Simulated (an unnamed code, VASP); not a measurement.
# AlPt (Al-Pt-Pt-Al stack, (111) layers) in two plane-wave programs, part 2 of 2

Aim: how closely do two programs agree when they are given the same cell, functional and k mesh? Of the first pair: The structure shown is the start of the unnamed-code relaxation below; VASP solves that cell, so the two are compared at the walk's first step.

VASP 6.6.1 and the unnamed code.

So far. Step 3 (VASP: single point, PBEsol, start cell, pair 1): The run ends at a pressure of -1.05 GPa, with forces up to 1.8 eV/Å.

## (6) VASP: single point, PBEsol, relaxed cell, pair 2

Level of this step: PBEsol; plane waves and PAW (Al, Pt) (VASP).

The same cell, functional, mesh and smearing now go to VASP, with its own data sets.

Input file INCAR:

```
SYSTEM = AlPt
PREC = Accurate
ENCUT = 400
EDIFF = 1E-06
NELM = 120
ISMEAR = 0
SIGMA = 0.1
LREAL = .FALSE.
ALGO = Normal
GGA = PS
NBANDS = 19
LASPH = .TRUE.
LORBIT = 11
LWAVE = .FALSE.
LCHARG = .FALSE.
ISIF = 2
LDIPOL = .TRUE.
IDIPOL = 3
DIPOL = 0.5 0.5 0.238
LVHAR = .TRUE.
GGA_COMPAT = .FALSE.
NELMDL = -8
KPAR = 2
```

Input file POSCAR:

```
AlPt
1.0
    2.7515417734      0.0000000000      0.0000000000
   -1.3757708867      2.3829050754      0.0000000000
    0.0000000000      0.0000000000     37.3792790878
Al Pt
2 2
Direct
    0.0000000000      0.0000000000      0.1488601655
    0.0000000000      0.0000000000      0.3270623358
    0.3333333333      0.6666666667      0.2045903448
    0.6666666667      0.3333333333      0.2713321565
```

Input file KPOINTS:

```
Automatic mesh
0
Gamma
9 9 1
0 0 0
```

The projector-augmented-wave data sets are Al and Pt (PBE family, release 64).

Run with:

```sh
$ mpirun -np 2 vasp_std
```

Numbers of over 12 decimals in the logs are rounded to 6 here.

Output:

```text
[banner, memory and clock lines left out]
running    2 mpi-ranks, on    1 nodes
[...]
[... a notice as in an earlier step ...]

 LDA part: xc-table for (Slater+PW92), standard interpolation
 POSCAR, INCAR and KPOINTS ok, starting setup
[...]
entering main loop
       N       E                     dE             d eps       ncg     rms          rms(c)
DAV:   1     0.150337668794E+03    0.15034E+03   -0.81585E+03   464   0.839E+02
DAV:   2    -0.139875502508E+02   -0.16433E+03   -0.15640E+03   687   0.177E+02
DAV:   3    -0.246415732981E+02   -0.10654E+02   -0.99980E+01   517   0.497E+01
DAV:   4    -0.249209575411E+02   -0.27938E+00   -0.27809E+00   629   0.872E+00
[...]
DAV:  25    -0.229585653162E+02   -0.25645E-05   -0.11314E-07   370   0.874E-04    0.215E-04
DAV:  26    -0.229585666211E+02   -0.13048E-05   -0.25366E-08   351   0.570E-04    0.265E-04
DAV:  27    -0.229585669334E+02   -0.31230E-06   -0.46458E-09   359   0.330E-04
   1 F= -.22958567E+02 E0= -.22952794E+02  d E =-.115451E-01
```

OUTCAR, selected parts (step 6):

```text
  Total       -0.0398636     -0.0398636     -0.0371164      0.0000000      0.0000000      0.0000000
  in kB       -0.2605995     -0.2605995     -0.2426401      0.0000000      0.0000000      0.0000000
  external PRESSURE =      -0.2546130 kB  Pullay stress =       0.0000000 kB

 POSITION                                       TOTAL-FORCE (eV/Angst)
 -----------------------------------------------------------------------------------
      0.00000      0.00000      5.56429         0.000000     -0.000000     -0.001983
      0.00000      0.00000     12.22535        -0.000000      0.000000      0.001983
     -0.00000      1.58860      7.64744        -0.000000      0.000000      0.009255
      1.37577      0.79430     10.14220         0.000000      0.000000     -0.009255
 -----------------------------------------------------------------------------------
    total drift:                                0.000000     -0.000000     -0.000005

  FREE ENERGIE OF THE ION-ELECTRON SYSTEM (eV)
  ---------------------------------------------------
  free  energy   TOTEN  =       -22.9585669334 eV

  energy  without entropy=      -22.9470218531  energy(sigma->0) =      -22.95279439

[... 1 part as in an earlier step ...]

[... 2 further parts left out ...]
[key lines of the parts left out:]
E-fermi :  -1.0250
```

The run ends at a pressure of -0.03 GPa, with forces up to 0.0093 eV/Å.

## (7) Side by side

What differs besides the data sets and the points named for the pairs above, as far as they apply: the data sets hold 42 valence electrons in the unnamed code (on its PAW soft_1 files) and 26 in VASP. Total energies have different zeros and are not compared.

The largest component of a force difference here is 9 meV/Å. Where the cell holds vacuum, a pressure given here is an average over it and none of the material.

## (8) the unnamed code: relaxation, PBEsol

This run makes the geometry at which the two programs are then compared.

The structure compared here is the end of the unnamed-code relaxation.

Input file input.yaml:

```yaml
crystal:
  lattice:
    - [2.7662424989, 0.0, 0.0]
    - [-1.3831212495, 2.3956362771, 0.0]
    - [0.0, 0.0, 37.3792790878]
  atoms:
    - { symbol: Al, position: [0.0, 0.0, 0.1499186826] }
    - { symbol: Pt, position: [0.3333333333, 0.6666666667, 0.2051017392] }
    - { symbol: Pt, position: [0.6666666667, 0.3333333333, 0.2708207621] }
    - { symbol: Al, position: [0.0, 0.0, 0.3260038187] }
  periodic: [true, true, false]
kpoints:
  mp_grid: { grid: [12, 12, 1] }
hamiltonian:
  xc: pbesol
  pseudopotentials: { kind: paw, paw: { folder: soft_1 }, xc_functional: pbe }
scf:
  occupations: { method: methfessel_paxton, width: 0.2 }
output:
  forces: true
  stress: true
  eigenvalues: true
relax:
  adjacent_minimum: "off"
  f_tol: 0.001
  max_steps: 60
  cell: { stress_2d_tol: 0.002 }
```

Run with:

```sh
$ dft run input.yaml --threads 4 --pin off --max-ram 12288MiB --backend cpu --events-out ev --progress --plain --runs-dir out
```

Output:

```text
[...]
Crystal: 4 atoms, lattice volume = 247.709 Å³
Basis set: ecut = 420 eV, 4865 PW (Γ), exchange–correlation on 40×40×500 points (8 copies of the dense FFT grid, shifted against one another)
Bands: 26, of which v1, the nominal top of the filled ones, is band 21 counted from 1 (20 counted from 0)
Symmetry: 12 space group operations
[...]
k-points: 19 of 144
[...]
--- Relaxed structure (4 steps of the walk, 4 accepted, 1 SCFs on fresh bases) ---
[...]
cell:  # Å, volume = 247.9532 Å³
    - [2.767605, 2.8881711146941957e-11, 0]
    - [-1.383802, 2.396816, 0]
    - [0, 0, 37.3792790878]
  atoms:
    - { symbol: Al, position: [0, 0, 0.150012] }
    - { symbol: Pt, position: [0.333333, 0.666667, 0.205131] }
    - { symbol: Pt, position: [0.666667, 0.333333, 0.270792] }
    - { symbol: Al, position: [0, 0, 0.325910] }
[key lines of the parts left out:]
SCF converged after 8 iterations
Free energy (F): -25820.651277 eV
Fermi energy:    -4.536177 eV
P = ½ c Tr σ = -0.0003 N/m
```

The job ended after 14 s (4 threads of Arm Neoverse V1, shared host; peak memory 0.6 GiB).

## (9) VASP: single point, PBEsol, relaxed cell, pair 3

The same cell, functional, mesh and smearing now go to VASP, with its own data sets.

INCAR, as its differences from that of step 6:

```diff
@@ -5,4 +5,4 @@
 NELM = 120
-ISMEAR = 0
-SIGMA = 0.1
+ISMEAR = 1
+SIGMA = 0.2
 LREAL = .FALSE.
```

Input file POSCAR:

```
AlPt
1.0
    2.7676049427      0.0000000000      0.0000000000
   -1.3838024714      2.3968161880      0.0000000000
    0.0000000000      0.0000000000     37.3792790878
Al Pt
2 2
Direct
    0.0000000000      0.0000000000      0.1500120500
    0.0000000000      0.0000000000      0.3259104513
    0.3333333333      0.6666666667      0.2051305778
    0.6666666667      0.3333333333      0.2707919235
```

Input file KPOINTS:

```
Automatic mesh
0
Gamma
12 12 1
0 0 0
```

Run with:

```sh
$ mpirun -np 2 vasp_std
```

Output:

```text
[... set-up lines as in an earlier step ...]
 entering main loop
       N       E                     dE             d eps       ncg     rms          rms(c)
DAV:   1     0.152759118277E+03    0.15276E+03   -0.81672E+03   722   0.838E+02
DAV:   2    -0.134177018097E+02   -0.16618E+03   -0.15750E+03  1072   0.179E+02
DAV:   3    -0.246225416892E+02   -0.11205E+02   -0.10775E+02   872   0.511E+01
DAV:   4    -0.248442178513E+02   -0.22168E+00   -0.22114E+00  1005   0.803E+00
[...]
DAV:  25    -0.229087398064E+02   -0.34170E-05   -0.12469E-07   620   0.102E-03    0.113E-04
DAV:  26    -0.229087411682E+02   -0.13618E-05   -0.34721E-08   591   0.568E-04    0.369E-04
DAV:  27    -0.229087416918E+02   -0.52362E-06   -0.10621E-08   583   0.483E-04
   1 F= -.22908742E+02 E0= -.22906133E+02  d E =-.782654E-02
```

Hardware: 2 MPI ranks of Intel Xeon Platinum 8375C at 2.90GHz (Ice Lake), shared host.

From OUTCAR (step 9):

```text
  Total       -0.0442998     -0.0442998     -0.0148386      0.0000000      0.0000000     -0.0000000
  in kB       -0.2862479     -0.2862479     -0.0958810      0.0000000      0.0000000     -0.0000000
  external PRESSURE =      -0.2227922 kB  Pullay stress =       0.0000000 kB

 POSITION                                       TOTAL-FORCE (eV/Angst)
 -----------------------------------------------------------------------------------
      0.00000      0.00000      5.60734         0.000000     -0.000000     -0.005877
      0.00000      0.00000     12.18230        -0.000000      0.000000      0.005877
     -0.00000      1.59788      7.66763         0.000000      0.000000      0.010998
      1.38380      0.79894     10.12201        -0.000000     -0.000000     -0.010998
 -----------------------------------------------------------------------------------
    total drift:                                0.000000     -0.000000      0.000009

  FREE ENERGIE OF THE ION-ELECTRON SYSTEM (eV)
  ---------------------------------------------------
  free  energy   TOTEN  =       -22.9087416918 eV

  energy  without entropy=      -22.9009151506  energy(sigma->0) =      -22.90613284

[... 3 further parts left out ...]
[key lines of the parts left out:]
E-fermi :  -0.9798
```

The run ends at a pressure of -0.02 GPa, with forces up to 0.011 eV/Å.

## (10) Differences

What differs besides the data sets and the points named for the pairs above, as far as they apply: the data sets hold 42 valence electrons in the unnamed code (on its PAW soft_1 files) and 26 in VASP. Total energies have different zeros and are not compared.

The largest component of a force difference here is 11 meV/Å. Where the cell holds vacuum, a pressure given here is an average over it and none of the material.

## (11) Summary of results

```json
{"r.m.s. force difference (single point, PBEsol, start cell, pair 1)": "0.45 % of the r.m.s. force", "r.m.s. force difference (single point, PBEsol, relaxed cell, pair 2)": "3.9 meV/Å", "r.m.s. force difference (single point, PBEsol, relaxed cell, pair 3)": "5.1 meV/Å"}
```

**Reading.** The r.m.s. force difference is 5.1 meV/Å (single point, PBEsol, relaxed cell, pair 3), within the 12 meV/Å picked in this series as the mark of a large difference. The data sets hold unlike numbers of valence electrons (42 in the unnamed code and 26 in VASP), so part of the differences may come from the potentials. 2 further pairs of this series are not shown here. How closely two codes agree says nothing of how well the functional describes the real material.

[Lines on the potential files, build, host, timing and source positions are cut from VASP's logs without a mark.]

[Logs are printed without paths, hosts, clocks, repeated set-up lines and the standing remarks that a program may print on its own settings, such as how far it seeks lower states.]

[Hosts, paths, dates, database ids (printed as entryN), source tags and the programs' standing remarks are cut or masked in the printed files.]

[VASP runs that did not converge can be left out without a line of their own.]
